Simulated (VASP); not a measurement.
Calculation: optB88-vdW, VASP's PBE PAW potentials (set 64) (plane waves; VASP).

VASP input:

File KPOINTS:
```
Automatic mesh
0
Gamma
12 12 1
0 0 0
```

INCAR:
```
AGGAC = 0.0
ALGO = Normal
EDIFF = 1E-6
ENCUT = 400
GGA = BO
ISMEAR = 0
LASPH = .TRUE.
LCHARG = .FALSE.
LMAXMIX = 4
LORBIT = 11
LREAL = .FALSE.
LUSE_VDW = .TRUE.
LVHAR = .TRUE.
LWAVE = .FALSE.
NELM = 100
NELMIN = 4
PARAM1 = 0.1833333333
PARAM2 = 0.22
PREC = Normal
SIGMA = 0.05
SYSTEM = CdI2 monolayer
```

File POSCAR:
```
CdI2 monolayer
4.2808450
  0.9999999206   0.0000000000   0.0000000000
 -0.4999999603   0.8660254041   0.0000000000
  0.0000000000   0.0000000000   4.6093221770
I Cd
2 1
Cartesian
  0.5000004603   0.2886748460   1.8969417138
 -0.0000005000   0.5773505581   2.7123804632
  0.0000000000   0.0000000000   2.3046610885
```

POTCAR, in this order: I Cd (PBE.64 set). Program: vasp_std. Read from the step before: WAVECAR.

Output of the run:

**OSZICAR**
```
       N       E                     dE             d eps       ncg     rms          rms(c)
DAV:   1    -0.513383697856E+01   -0.51338E+01   -0.59323E+01   899   0.106E+00    0.764E+00
DAV:   2    -0.465088228892E+00    0.46687E+01   -0.50751E+02   737   0.188E+01    0.454E+00
DAV:   3     0.284156143790E+00    0.74924E+00   -0.50851E-01   870   0.346E+00    0.211E+00
DAV:   4     0.779090219076E+00    0.49493E+00   -0.36666E-01   789   0.249E+00    0.115E+00
DAV:   5     0.101462949972E+01    0.23554E+00   -0.71432E-02   794   0.973E-01    0.837E-01
DAV:   6     0.128487678231E+01    0.27025E+00   -0.43881E-02   729   0.677E-01    0.566E-01
DAV:   7     0.141995046026E+01    0.13507E+00   -0.14540E-02   752   0.396E-01    0.450E-01
DAV:   8     0.154392719626E+01    0.12398E+00   -0.81203E-03   751   0.282E-01    0.380E-01
DAV:   9     0.161045021305E+01    0.66523E-01   -0.29479E-03   824   0.173E-01    0.339E-01
DAV:  10     0.165577910503E+01    0.45329E-01   -0.14655E-03   828   0.125E-01    0.310E-01
DAV:  11     0.171240300444E+01    0.56624E-01   -0.32069E-03   843   0.181E-01    0.264E-01
DAV:  12     0.173295358517E+01    0.20551E-01   -0.55787E-04   837   0.797E-02    0.246E-01
DAV:  13     0.177292403030E+01    0.39970E-01   -0.28823E-03   833   0.175E-01    0.201E-01
DAV:  14     0.179028148123E+01    0.17357E-01   -0.86152E-04   664   0.129E-01    0.179E-01
DAV:  15     0.180710479945E+01    0.16823E-01   -0.10278E-03   710   0.143E-01    0.153E-01
DAV:  16     0.183020977463E+01    0.23105E-01   -0.35832E-03   804   0.177E-01    0.104E-01
DAV:  17     0.184198448932E+01    0.11775E-01   -0.37140E-03   881   0.197E-01    0.547E-02
DAV:  18     0.184291939005E+01    0.93490E-03   -0.35977E-04   650   0.121E-01    0.461E-02
DAV:  19     0.184314216905E+01    0.22278E-03   -0.13680E-04   648   0.930E-02    0.438E-02
DAV:  20     0.184326117446E+01    0.11901E-03   -0.19141E-05   802   0.392E-02    0.413E-02
DAV:  21     0.184306192042E+01   -0.19925E-03   -0.13985E-03   881   0.125E-01    0.128E-02
DAV:  22     0.184238458951E+01   -0.67733E-03   -0.18989E-04   893   0.743E-02    0.744E-03
DAV:  23     0.184243066517E+01    0.46076E-04   -0.68028E-05   858   0.631E-02    0.552E-03
DAV:  24     0.184240444064E+01   -0.26225E-04   -0.35533E-05   689   0.534E-02    0.413E-03
DAV:  25     0.184270906347E+01    0.30462E-03   -0.32630E-05   684   0.660E-02    0.372E-03
DAV:  26     0.184271829112E+01    0.92276E-05   -0.13236E-05   666   0.404E-02    0.381E-03
DAV:  27     0.184256521935E+01   -0.15307E-03   -0.21943E-05   744   0.446E-02    0.285E-03
DAV:  28     0.184257654124E+01    0.11322E-04   -0.77827E-06   705   0.287E-02    0.282E-03
DAV:  29     0.184266088808E+01    0.84347E-04   -0.22992E-05   653   0.344E-02    0.256E-03
DAV:  30     0.184269455260E+01    0.33665E-04   -0.22178E-05   652   0.388E-02    0.296E-03
DAV:  31     0.184271552748E+01    0.20975E-04   -0.18394E-05   815   0.484E-02    0.378E-03
DAV:  32     0.184270925290E+01   -0.62746E-05   -0.15763E-05   745   0.427E-02    0.301E-03
DAV:  33     0.184261471219E+01   -0.94541E-04   -0.38360E-05   772   0.699E-02    0.140E-03
DAV:  34     0.184266545858E+01    0.50746E-04   -0.37230E-05   693   0.498E-02    0.831E-04
DAV:  35     0.184255544688E+01   -0.11001E-03   -0.58453E-05   662   0.500E-02    0.646E-04
DAV:  36     0.184263858694E+01    0.83140E-04   -0.42424E-05   653   0.412E-02    0.772E-04
DAV:  37     0.184264128558E+01    0.26986E-05   -0.24183E-05   675   0.450E-02    0.661E-04
DAV:  38     0.184262494928E+01   -0.16336E-04   -0.28601E-05   658   0.448E-02    0.404E-04
DAV:  39     0.184262661285E+01    0.16636E-05   -0.51165E-06   669   0.247E-02    0.794E-04
DAV:  40     0.184262391041E+01   -0.27024E-05   -0.55333E-06   648   0.261E-02    0.443E-04
DAV:  41     0.184262428037E+01    0.36997E-06   -0.71022E-06   646   0.277E-02
   1 F= 0.18426243E+01 E0= 0.18426243E+01  d E =-.296953E-14
```

### OUTCAR
```
------------------------ aborting loop because EDIFF is reached ----------------------------------------
  FORCE on cell =-STRESS in cart. coord.  units (eV):
  Direction    XX          YY          ZZ          XY          YZ          ZX
  --------------------------------------------------------------------------------------
  Total       -0.1077873     -0.1077873     -0.1160829      0.0000000     -0.0000000      0.0000000
  in kB       -0.5514702     -0.5514703     -0.5939130      0.0000000     -0.0000000      0.0000000
  external PRESSURE =      -0.5656179 kB  Pullay stress =       0.0000000 kB
  volume of cell :      313.15
      direct lattice vectors                 reciprocal lattice vectors
     4.280844660  0.000000000  0.000000000     0.233598759  0.134868296  0.000000000
    -2.140422330  3.707320521  0.000000000     0.000000000  0.269736591  0.000000000
     0.000000000  0.000000000 19.731793795     0.000000000  0.000000000  0.050679630
  FREE ENERGIE OF THE ION-ELECTRON SYSTEM (eV)
  ---------------------------------------------------
  free  energy   TOTEN  =         1.8426242804 eV

  energy  without entropy=        1.8426242804  energy(sigma->0) =        1.84262428

 total charge

# of ion       s       p       d       tot
------------------------------------------
    1        1.522   2.765   0.012   4.299
    2        1.522   2.765   0.012   4.299
    3        0.392   0.228   9.573  10.192
--------------------------------------------------
tot          3.436   5.758   9.597  18.790
```
(Selected blocks of OUTCAR.)

The cell is a sheet with vacuum, built from CdI2 (1T layered).
